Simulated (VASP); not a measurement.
CsI (CsCl type):

```
CsI
1.0
    4.57000     0.00000     0.00000
    0.00000     4.57000     0.00000
    0.00000     0.00000     4.57000
Cs I
1 1
Direct
  0.00000   0.00000   0.00000
  0.50000   0.50000   0.50000
```

The lowest empty band near Γ, direction [100], from PBE with spin-orbit coupling in VASP (PAW); its two spin partners are averaged. The gap over the points computed is 3.63 eV, and the next band on that side lies 0.31 eV away at the edge.

Numerical set-up: 400 eV cut-off, 7×7×7 Γ-centred mesh, Gaussian smearing of 0.050 eV, potentials Cs_sv I.

```csv
distance from the edge in k (1/Å),distance in energy (meV)
0.018,4.4
0.025,8.6
0.035,16.7
0.050,33.9
```

**Question.** Fit E(1 + αE) = ħ²k²/2m* (ħ²/2m0 = 3.810 eV Å²) and predict the row at 0.070 1/Å.

**Answer.** The rows don't resolve α, so a parabola serves: the electron mass is m* = 0.280 m0, and so 66.6 meV. The run gave 65.5 meV, -1.1 meV from the fit.

Left out are points under 3 meV from the edge, since the levels carry 0.1 meV, and points farther than half the way to the next band.

The compound is CsI in the CsCl type structure. The cell was not relaxed at this level.
